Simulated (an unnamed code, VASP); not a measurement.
## InSe (InSe monolayer) in two plane-wave programs

Wanted: the spread between two codes on one cell, functional and k mesh.

Method: plane waves, with VASP 6.6.1 beside it; band structure at PBE with D3(BJ), spin-orbit coupling, single point at PBE with D3(BJ) and band structure at PBE with D3(BJ), in the unnamed code.

## Step 1: Set-up

The cell holds 4 atoms: 2 In and 2 Se. Its edges and angles: a = 4.038 Å, b = 4.038 Å, c = 22.000 Å, α = 90.0°, β = 90.0°, γ = 120.0°. Vacuum lies along c.

Coordinates:

```
In Se
1.0
     4.03772    0.00000    0.00000
    -2.01886    3.49677    0.00000
     0.00000    0.00000   22.00000
In Se
2 2
Direct
  0.33333 0.66667 0.43669
  0.33333 0.66667 0.56331
  0.66667 0.33333 0.37738
  0.66667 0.33333 0.62262
```

## Step 2: VASP: band structure, PBE with D3(BJ), spin-orbit coupling

Levels along a path test the potential and the projectors away from the mesh points.

Lines of VASP's logs that name or quote its potential files are left out.

Contents of INCAR:

```
SYSTEM = InSe
PREC = Normal
ENCUT = 350
EDIFF = 1E-06
NELM = 120
ISMEAR = 0
SIGMA = 0.03
LREAL = .FALSE.
ALGO = Fast
GGA = PE
IVDW = 12
LNONCOLLINEAR = .TRUE.
MAGMOM = 0 0 0 0 0 0 0 0 0 0 0 0
NBANDS = 30
GGA_COMPAT = .FALSE.
LASPH = .TRUE.
LSORBIT = .TRUE.
LWAVE = .FALSE.
LCHARG = .FALSE.
KPAR = 4
IDIPOL = 3
LDIPOL = .TRUE.
DIPOL = 0.5 0.5 0.5
```

Contents of POSCAR:

```
InSe
1.0
    4.0377204480      0.0000000000      0.0000000000
   -2.0188602240      3.4967684814      0.0000000000
    0.0000000000      0.0000000000     22.0000000000
In Se
2 2
Direct
    0.3333333333      0.6666666667      0.4366860628
    0.3333333333      0.6666666667      0.5633139372
    0.6666666667      0.3333333333      0.3773759262
    0.6666666667      0.3333333333      0.6226240738
```

Contents of KPOINTS:

```
Automatic mesh
0
Gamma
9 9 1
0 0 0
```

Contents of KPOINTS_OPT:

```
Line mode
14
Line-mode
Reciprocal
  0.00000000   0.00000000   0.00000000 GAMMA
  0.50000000   0.00000000   0.00000000 M

  0.50000000   0.00000000   0.00000000 M
  0.33333333   0.33333333   0.00000000 K

  0.33333333   0.33333333   0.00000000 K
  0.00000000   0.00000000   0.00000000 GAMMA
```

PAW data sets: In and Se (PBE family, release 64).

The run is started by

```sh
> mpirun -np 4 vasp_ncl
```

Numbers of over 12 decimals in the logs are rounded to 6 here.

The log of the run:

```text
[banner, memory and clock lines left out]
running    4 mpi-ranks, on    1 nodes
 distrk:  each k-point on    1 cores,    4 groups
 distr:  one band on    1 cores,    1 groups

 POSCAR found type information on POSCAR InSe
 POSCAR found :  2 types and       4 ions
 LDA part: xc-table for (Slater+PW92), standard interpolation
 POSCAR, INCAR and KPOINTS ok, starting setup
 FFT: planning ... GRIDC
 FFT: planning ... GRID_SOFT
 FFT: planning ... GRID
 WAVECAR not read
 entering main loop
       N       E                     dE             d eps       ncg     rms          rms(c)
DAV:   1     0.104796342343E+03    0.10480E+03   -0.43222E+03  1140   0.612E+02
DAV:   2     0.194480192562E+01   -0.10285E+03   -0.98229E+02  1630   0.134E+02
DAV:   3    -0.142052850803E+02   -0.16150E+02   -0.15963E+02  1448   0.572E+01
DAV:   4    -0.147704577423E+02   -0.56517E+00   -0.56355E+00  1418   0.131E+01
DAV:   5    -0.147828031086E+02   -0.12345E-01   -0.12342E-01  1500   0.184E+00    0.658E+00
RMM:   6    -0.143351786912E+02    0.44762E+00   -0.53706E-01  1213   0.291E+00    0.387E+00
RMM:   7    -0.142866125072E+02    0.48566E-01   -0.32584E-01  1257   0.237E+00    0.122E+00
RMM:   8    -0.142750225929E+02    0.11590E-01   -0.20496E-02  1302   0.830E-01    0.579E-01
RMM:   9    -0.142744604686E+02    0.56212E-03   -0.11682E-02  1344   0.529E-01    0.181E-01
RMM:  10    -0.142741834471E+02    0.27702E-03   -0.13437E-03  1397   0.213E-01    0.940E-02
RMM:  11    -0.142742500873E+02   -0.66640E-04   -0.41168E-04  1379   0.134E-01    0.252E-02
RMM:  12    -0.142742667801E+02   -0.16693E-04   -0.99693E-05  1517   0.564E-02    0.246E-02
RMM:  13    -0.142743108689E+02   -0.44089E-04   -0.74315E-05  1373   0.403E-02    0.911E-03
RMM:  14    -0.142743282859E+02   -0.17417E-04   -0.13520E-05  1494   0.177E-02    0.737E-03
RMM:  15    -0.142743920922E+02   -0.63806E-04   -0.63973E-06  1412   0.121E-02    0.449E-03
RMM:  16    -0.142744158572E+02   -0.23765E-04   -0.56832E-06  1332   0.790E-03    0.297E-03
RMM:  17    -0.142744352052E+02   -0.19348E-04   -0.22933E-06  1284   0.526E-03    0.228E-03
RMM:  18    -0.142744368819E+02   -0.16767E-05   -0.75210E-07  1194   0.287E-03    0.165E-03
RMM:  19    -0.142744412454E+02   -0.43635E-05   -0.10488E-07   847   0.151E-03    0.703E-04
RMM:  20    -0.142744525492E+02   -0.11304E-04   -0.48857E-07  1087   0.211E-03    0.460E-04
RMM:  21    -0.142744562646E+02   -0.37155E-05   -0.16925E-07   877   0.139E-03    0.746E-04
RMM:  22    -0.142744580786E+02   -0.18139E-05   -0.76587E-08   772   0.103E-03    0.290E-04
RMM:  23    -0.142744584255E+02   -0.34696E-06   -0.20532E-08   542   0.873E-04
   1 F= -.15156239E+02 E0= -.15156239E+02  d E =-.476197E-13  mag=    -0.0000     0.0000     0.0000
 Start KPOINTS_OPT (optional k-point list driver)
k-point batch [1-19\42]
       N       E                     dE             ncg
DAV:   1    -0.336299354056E+03   -0.52102E+04     1156
DAV:   2    -0.218937514675E+04   -0.18531E+04     1720
DAV:   3    -0.247844971413E+04   -0.28907E+03     1382
DAV:   4    -0.248855707994E+04   -0.10107E+02     1472
DAV:   5    -0.248881796616E+04   -0.26089E+00     1482
DAV:   6    -0.248882683631E+04   -0.88702E-02     1486
DAV:   7    -0.248882723259E+04   -0.39628E-03     1498
DAV:   8    -0.248882725252E+04   -0.19930E-04     1460
DAV:   9    -0.248882725368E+04   -0.11596E-05     1162
DAV:  10    -0.248882725376E+04   -0.81774E-07      922
[...]
k-point batch [39-42\42]
       N       E                     dE             ncg
DAV:   1     0.553493357988E+04   -0.12179E+03      248
DAV:   2     0.517477119078E+04   -0.36016E+03      366
DAV:   3     0.511143394186E+04   -0.63337E+02      304
DAV:   4     0.510954895250E+04   -0.18850E+01      320
DAV:   5     0.510948886535E+04   -0.60087E-01      292
DAV:   6     0.510948592018E+04   -0.29452E-02      376
DAV:   7     0.510948585633E+04   -0.63848E-04      306
DAV:   8     0.510948585416E+04   -0.21738E-05      312
DAV:   9     0.510948585400E+04   -0.15943E-06      234
```

Hardware: 4 MPI ranks of AMD EPYC 7R43 (Zen 3), shared host.

OUTCAR, selected parts (step 2):

```text
ion  position               nearest neighbor table
   1  0.333  0.667  0.437-   3 2.67   3 2.67   3 2.67   2 2.79
   2  0.333  0.667  0.563-   4 2.67   4 2.67   4 2.67   1 2.79
   3  0.667  0.333  0.377-   1 2.67   1 2.67   1 2.67
   4  0.667  0.333  0.623-   2 2.67   2 2.67   2 2.67

  LATTYP: Found a hexagonal cell.
 ALAT       =     4.0377204480
 C/A-ratio  =     5.4486189134

 Subroutine GETGRP returns: Found 12 space group operations
 (whereof 12 operations were pure point group operations)

The static configuration has the point symmetry D_3h.

 Found     19 irreducible k-points:

   k-points           NKPTS =     19   k-points in BZ     NKDIM =     19   number of bands    NBANDS=     30

   dimension x,y,z NGX =    18 NGY =   18 NGZ =  108
   dimension x,y,z NGXF=    36 NGYF=   36 NGZF=  216

   ENCUT  =  350.0 eV  25.72 Ry    5.07 a.u.   6.16  6.16 33.56*2*pi/ulx,y,z

   NELECT =      18.0000    total number of electrons

 k-points in reciprocal lattice and weights: Automatic mesh
   0.00000000  0.00000000  0.00000000       0.012
   0.11111111  0.00000000  0.00000000       0.037
  -0.11111111 -0.00000000  0.00000000       0.037
   0.22222222  0.00000000  0.00000000       0.037
  -0.22222222  0.00000000  0.00000000       0.037
   0.33333333  0.00000000  0.00000000       0.037
  -0.33333333 -0.00000000  0.00000000       0.037
   0.44444444  0.00000000  0.00000000       0.037
  -0.44444444  0.00000000  0.00000000       0.037
[...]
-0.33333333 -0.22222222  0.00000000       0.074
   0.33333333  0.33333333  0.00000000       0.025

 dipolmoment           0.000000      0.000000     -0.000000 electrons x Angstroem

 average (electrostatic) potential at core
       1 -44.7347       2 -44.7347       3 -60.2381       4 -60.2381

 E-fermi :  -2.7562

 k-point     1 :       0.0000    0.0000    0.0000
  band No.  band energies     occupation
    ...
     14      -3.2258      1.00000
     15      -3.1542      1.00000
     16      -3.1542      1.00000
     17      -2.9340      1.00000
     18      -2.9340      1.00000
     19      -1.2937      0.00000
     20      -1.2937      0.00000
     21      -0.0862      0.00000
     22      -0.0862      0.00000
     23       1.9445      0.00000
    ...

 k-point     2 :       0.1111    0.0000    0.0000
  band No.  band energies     occupation
    ...
     14      -3.4965      1.00000
     15      -3.4191      1.00000
     16      -3.4191      1.00000
     17      -2.9034      1.00000
     18      -2.9034      1.00000
     19      -0.7316      0.00000
     20      -0.7316      0.00000
     21       0.4976      0.00000
     22       0.4976      0.00000
     23       1.4921      0.00000
    ...

 k-point     3 :      -0.1111   -0.0000    0.0000
  band No.  band energies     occupation
    ...
     14      -3.4965      1.00000
     15      -3.4191      1.00000
     16      -3.4191      1.00000
     17      -2.9034      1.00000
     18      -2.9034      1.00000
     19      -0.7316      0.00000
     20      -0.7316      0.00000
     21       0.4976      0.00000
     22       0.4976      0.00000
     23       1.4921      0.00000
    ...

 Edisp (eV)   -0.88178

  Total      -0.02738    -0.02738    -0.02312     0.00000     0.00000     0.00000
  in kB      -0.14120    -0.14120    -0.11924     0.00000     0.00000     0.00000
  external pressure =       -0.13 kB  Pullay stress =        0.00 kB

  energy-cutoff  :      350.00
  volume of cell :      310.62
      direct lattice vectors                 reciprocal lattice vectors
     4.037720448  0.000000000  0.000000000     0.247664496  0.142989163  0.000000000
    -2.018860224  3.496768481  0.000000000     0.000000000  0.285978327  0.000000000
     0.000000000  0.000000000 22.000000000     0.000000000  0.000000000  0.045454545

 POSITION                                       TOTAL-FORCE (eV/Angst)
 -----------------------------------------------------------------------------------
     -0.00000      2.33118      9.60709        -0.000000      0.000000      0.002414
     -0.00000      2.33118     12.39291        -0.000000     -0.000000     -0.002414
      2.01886      1.16559      8.30227        -0.000000     -0.000000      0.000045
      2.01886      1.16559     13.69773         0.000000     -0.000000     -0.000045
 -----------------------------------------------------------------------------------
    total drift:                                0.000002     -0.000001      0.000000

  FREE ENERGIE OF THE ION-ELECTRON SYSTEM (eV)
  ---------------------------------------------------
  free  energy   TOTEN  =       -15.1562394896 eV

  energy  without entropy=      -15.1562394896  energy(sigma->0) =      -15.15623949

 vacuum level on the upper side and lower side of the slab         2.998         2.998

 Spin-Orbit-Coupling matrix elements
 Ion:    1  E_soc:     -0.0324171
 Ion:    2  E_soc:     -0.0324171
 Ion:    3  E_soc:     -0.0416530
 Ion:    4  E_soc:     -0.0416530

[... 3 further parts left out ...]
```

The data set In keeps the semicore shell frozen, which is cheaper and a little less accurate.

(Continued in part 2 of 2.)

[Lines on the potential files, build, host, timing and source positions are cut from VASP's logs without a mark.]

[Logs are printed without paths, hosts, clocks, repeated set-up lines and the standing remarks that a program may print on its own settings, such as how far it seeks lower states.]

[Hosts, paths, dates, database ids (printed as entryN), source tags and the programs' standing remarks are cut or masked in the printed files.]
